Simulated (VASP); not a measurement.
# AlSiH₃Cl₂: harmonic vibrations of a molecule

AlSiH₃Cl₂, molecule in box, 7 atoms in the cell. PBE, harmonic vibrations; PAW potentials Si, Al, Cl, H (PBE set).

## Input

INCAR.step1:
```
SYSTEM = AlSiH3Cl2
  ALGO = Normal
  EDIFF = 1E-8
  EDIFFG = -0.002
  ENCUT = 300
  IBRION = 2
  ISIF = 2
  ISMEAR = 0
  ISYM = 0
  LASPH = .TRUE.
  LCHARG = .FALSE.
  LREAL = .FALSE.
  LWAVE = .FALSE.
  NELM = 100
  NSW = 60
  POTIM = 0.5
  PREC = Accurate
  SIGMA = 0.01
```

INCAR.step2, as INCAR.step1 but for:
```
- EDIFFG = -0.002
- IBRION = 2
- ISIF = 2
- NSW = 60
- POTIM = 0.5
+ IBRION = 5
+ NFREE = 2
+ NSW = 1
+ POTIM = 0.015
```

KPOINTS:
```
k-points
0
Gamma
  1 1 1
```

POSCAR.step1:
```
AlSiH3Cl2
1.0
   13.0000000000      0.0000000000      0.0000000000
    0.0000000000     14.0000000000      0.0000000000
    0.0000000000      0.0000000000     12.0000000000
Si Al Cl H
1 1 2 3
Direct
    0.4452230800      0.6151785700      0.4693291700
    0.5169615400      0.4600285700      0.5172125000
    0.6548384600      0.4495857100      0.6061291700
    0.4454307700      0.3320071400      0.4720791700
    0.3471615400      0.6047571400      0.4068125000
    0.4257538500      0.6709928600      0.5727375000
    0.5200230800      0.6690000000      0.3995375000
```

Commands (each step's output is kept before the next begins):
```
cat potpaw_PBE.64/Si/POTCAR potpaw_PBE.64/Al/POTCAR potpaw_PBE.64/Cl/POTCAR potpaw_PBE.64/H/POTCAR > POTCAR
cp INCAR.step1 INCAR
cp POSCAR.step1 POSCAR
mpirun -np 4 vasp_gam > vasp.out
cp CONTCAR POSCAR
cp INCAR.step2 INCAR
mpirun -np 4 vasp_gam > vasp.out
```

## Result

- Vibrations (cm⁻¹; a negative value is imaginary): 2187, 2177, 2163, 906, 903, 817, 567, 514, 448, 436, 307, 149, 136, 90, 42
- Zero-point energy (eV): 0.734
- Translations and rotations, which should read zero (cm⁻¹): -5, -4, -1, 2, 8, 10
- Vibrational entropy at 298 K (meV/K): 0.823
- Displaced cells: 42
- Ionic steps, all stages: 75
- Electronic steps, all stages: 1200

VASP 6.6.1 took 945 s on 4 cores (Intel Xeon Platinum 8488C (Sapphire Rapids)), a shared host.
